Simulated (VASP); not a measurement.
Given:

```xyz
63
Lattice="7.1466 0.0000 0.0000 0.0000 7.1466 0.0000 0.0000 0.0000 7.1466" Properties=species:S:1:pos:R:3 pbc="T T T"
C      3.5733     0.0000     0.0000
C      4.5122     0.9170     0.9250
C      5.3200     1.8296     0.0109
C      6.2629     2.6391     0.8778
C      5.3762    -0.0058     1.7918
C      6.2736     0.9023     2.6349
C      0.0000     0.0000     0.0000
C      0.8933     0.8933     0.8933
C      1.7866     1.7866     0.0000
C      2.7009     2.6460     0.9244
C      3.5267     3.5768    -0.0334
C      4.4474     4.4210     0.8671
C      5.3599     5.3599     0.0000
C      6.2532     6.2532     0.8933
C      1.7866     0.0000     1.7866
C      2.6801     0.8831     2.7028
C      3.6097     1.7392     1.7656
C      5.3889     3.5690     1.7372
C      6.2452     4.4496     2.6904
C      3.5557     0.0482     3.5821
C      4.4296     0.8954     4.4524
C      5.3113     1.7462     3.6017
C      6.2459     2.6497     4.4790
C      5.3599     0.0000     5.3599
C      6.2532     0.8933     6.2532
C      0.0000     3.5733     0.0000
C      0.8933     4.4666     0.8933
C      1.7866     5.3599     0.0000
C      2.6800     6.2532     0.8933
C      0.0000     1.7866     1.7866
C      0.8933     2.6800     2.6800
C      1.8102     3.6049     1.7741
C      2.7105     4.5046     2.6887
C      3.5889     5.3389     1.7755
C      4.4666     6.2532     2.6800
C      0.0000     0.0000     3.5733
C      0.8933     0.8933     4.4666
C      1.7589     1.7898     3.6064
C      2.6904     2.6484     4.4547
C      4.4928     4.4443     4.4210
C      5.4042     5.3615     3.5974
C      6.2532     6.2532     4.4666
C      1.7866     0.0000     5.3599
C      2.6800     0.8933     6.2532
C      3.6186     1.8234     5.3305
C      4.4666     2.6800     6.2532
C      5.3142     3.5239     5.3608
C      6.2532     4.4666     6.2532
C      0.0000     5.3599     1.7866
C      0.8933     6.2532     2.6800
C      0.0000     3.5733     3.5733
C      0.8933     4.4666     4.4666
C      1.7866     5.3599     3.5733
C      2.6800     6.2532     4.4666
C      0.0000     1.7866     5.3599
C      0.8933     2.6800     6.2532
C      1.7866     3.5733     5.3599
C      2.6800     4.4666     6.2532
C      3.5733     5.3599     5.3599
C      4.4666     6.2532     6.2532
C      0.0000     5.3599     5.3599
C      0.8933     6.2532     6.2532
Ge     3.5516     3.5936     3.5486
```
Cell charge +1.

All values below come from PBE GGA, VASP's PBE PAW potentials (set 64) (plane waves; VASP). Settings: PREC = Normal, LREAL = Auto, ISYM = 0, NELECT = 251.0, EDIFF = 1E-5, 400 eV cut-off, 1×1×1 Γ-centred mesh, Gaussian smearing of 0.050 eV, potentials C Ge. Starting moments (MAGMOM): 63*0.0476. The cell's moment is fixed (NUPDOWN = 3).

At this cut-off the stress carries a Pulay error, which pulls relaxed volumes low. The cell is charged, with a uniform compensating background. The supercell is sampled at Γ alone, which is coarse: total energies, pressure and levels can be off, energies of defects by several tenths of an eV.

**Question.** The ions are relaxed. Which structure does the run end with?

**Answer.** 
```xyz
63
Lattice="7.1466 0.0000 0.0000 0.0000 7.1466 0.0000 0.0000 0.0000 7.1466" Properties=species:S:1:pos:R:3 pbc="T T T"
C      3.5592     0.0045     0.0051
C      4.4393     0.9191     0.9195
C      5.3343     1.8109     0.0298
C      6.2261     2.7057     0.9196
C      5.3343     0.0294     1.8112
C      6.2261     0.9191     2.7061
C      7.1309     0.0144     0.0147
C      0.8717     0.8998     0.9002
C      1.7542     1.7883     7.1432
C      2.6410     2.6715     0.8676
C      3.5626     3.5826     0.0026
C      4.4737     4.5043     0.8676
C      5.3569     5.3909     7.1432
C      6.2454     6.2735     0.9001
C      1.7543     7.1428     1.7887
C      2.6410     0.8670     2.6718
C      3.4446     1.7486     1.7490
C      5.3964     3.7006     1.7492
C      6.2780     4.5042     2.6720
C      3.5628     0.0021     3.5830
C      4.4737     0.8670     4.5047
C      5.3965     1.7488     3.7010
C      6.2781     2.6716     4.5045
C      5.3570     7.1428     5.3914
C      6.2456     0.8997     6.2740
C      7.1406     3.5859     0.0050
C      0.8785     4.4748     0.8726
C      1.7818     5.3633     7.1363
C      2.6703     6.2667     0.8726
C      7.1158     1.8108     1.8113
C      0.8843     2.6803     2.6807
C      1.7489     3.5916     1.7593
C      2.6310     4.5143     2.5624
C      3.5535     5.3962     1.7592
C      4.4649     6.2609     2.6807
C      7.1406     0.0047     3.5865
C      0.8784     0.8722     4.4752
C      1.7490     1.7587     3.5920
C      2.6312     2.5619     4.5144
C      4.5833     4.5143     4.5145
C      5.3867     5.3963     3.5921
C      6.2731     6.2668     4.4753
C      1.7818     7.1360     5.3637
C      2.6705     0.8720     6.2671
C      3.5537     1.7587     5.3967
C      4.4648     2.6804     6.2613
C      5.3865     3.5915     5.3968
C      6.2731     4.4747     6.2673
C      0.0023     5.3909     1.7888
C      0.8873     6.2578     2.6777
C      7.1431     3.5825     3.5831
C      0.9118     4.4519     4.4523
C      1.8016     5.3436     3.5575
C      2.6934     6.2335     4.4522
C      0.0025     1.7884     5.3913
C      0.8876     2.6773     6.2585
C      1.8016     3.5570     5.3441
C      2.6933     4.4520     6.2340
C      3.5883     5.3438     5.3442
C      4.4680     6.2578     6.2584
C      0.0092     5.3634     5.3640
C      0.8962     6.2491     6.2495
Ge     4.0126     3.1327     3.1332
```
Cell charge +1. The cell ends with 3.00 μB, on the first 30 sites 0.03 0.01 0.02 0.01 0.02 0.01 0.02 0.01 0.03 0.02 0.02 0.02 0.03 0.01 0.03 0.02 0.16 0.16 0.02 0.02 0.02 0.16 0.02 0.03 0.01 0.03 0.03 0.01 0.03 0.02 μB.

**Question.** How much energy does the relaxation gain?

**Answer.** The energy (σ→0) changes by -174.7 meV/atom, in 20 ionic steps.

```json
[
 {"step": "1", "E(σ→0) (eV)": "-554.7030", "max force (eV/Å)": "22.100", "pressure (GPa)": "7.83", "volume (Å³)": "365.00"},
 {"step": "2", "E(σ→0) (eV)": "-542.8249", "max force (eV/Å)": "16.125", "pressure (GPa)": "10.79", "volume (Å³)": "365.00"},
 {"step": "3", "E(σ→0) (eV)": "-562.3182", "max force (eV/Å)": "7.205", "pressure (GPa)": "0.45", "volume (Å³)": "365.00"},
 {"step": "4", "E(σ→0) (eV)": "-562.7216", "max force (eV/Å)": "5.834", "pressure (GPa)": "0.46", "volume (Å³)": "365.00"},
 {"step": "5", "E(σ→0) (eV)": "-562.8475", "max force (eV/Å)": "5.381", "pressure (GPa)": "0.72", "volume (Å³)": "365.00"},
 {"step": "6", "E(σ→0) (eV)": "-563.6562", "max force (eV/Å)": "4.920", "pressure (GPa)": "0.43", "volume (Å³)": "365.00"},
 {"step": "7", "E(σ→0) (eV)": "-564.3797", "max force (eV/Å)": "3.215", "pressure (GPa)": "-0.06", "volume (Å³)": "365.00"},
 {"step": "8", "E(σ→0) (eV)": "-565.1909", "max force (eV/Å)": "1.751", "pressure (GPa)": "-0.91", "volume (Å³)": "365.00"},
 {"step": "9", "E(σ→0) (eV)": "-565.1932", "max force (eV/Å)": "1.721", "pressure (GPa)": "-0.93", "volume (Å³)": "365.00"},
 {"step": "10", "E(σ→0) (eV)": "-565.5632", "max force (eV/Å)": "0.795", "pressure (GPa)": "-1.31", "volume (Å³)": "365.00"},
 {"step": "11", "E(σ→0) (eV)": "-565.5784", "max force (eV/Å)": "0.620", "pressure (GPa)": "-1.32", "volume (Å³)": "365.00"},
 {"step": "12", "E(σ→0) (eV)": "-565.6728", "max force (eV/Å)": "0.527", "pressure (GPa)": "-1.38", "volume (Å³)": "365.00"},
 {"step": "13", "E(σ→0) (eV)": "-565.6865", "max force (eV/Å)": "0.263", "pressure (GPa)": "-1.40", "volume (Å³)": "365.00"},
 {"step": "14", "E(σ→0) (eV)": "-565.7017", "max force (eV/Å)": "0.162", "pressure (GPa)": "-1.42", "volume (Å³)": "365.00"},
 {"step": "15", "E(σ→0) (eV)": "-565.7033", "max force (eV/Å)": "0.161", "pressure (GPa)": "-1.41", "volume (Å³)": "365.00"},
 {"step": "16", "E(σ→0) (eV)": "-565.7075", "max force (eV/Å)": "0.076", "pressure (GPa)": "-1.39", "volume (Å³)": "365.00"},
 {"step": "17", "E(σ→0) (eV)": "-565.7075", "max force (eV/Å)": "0.067", "pressure (GPa)": "-1.40", "volume (Å³)": "365.00"},
 {"step": "18", "E(σ→0) (eV)": "-565.7084", "max force (eV/Å)": "0.037", "pressure (GPa)": "-1.40", "volume (Å³)": "365.00"},
 {"step": "19", "E(σ→0) (eV)": "-565.7084", "max force (eV/Å)": "0.037", "pressure (GPa)": "-1.40", "volume (Å³)": "365.00"},
 {"step": "20", "E(σ→0) (eV)": "-565.7086", "max force (eV/Å)": "0.018", "pressure (GPa)": "-1.40", "volume (Å³)": "365.00"}
]
```

The cell is a supercell with a defect, built from C (diamond): Ge_C-vac_C, charge +1.
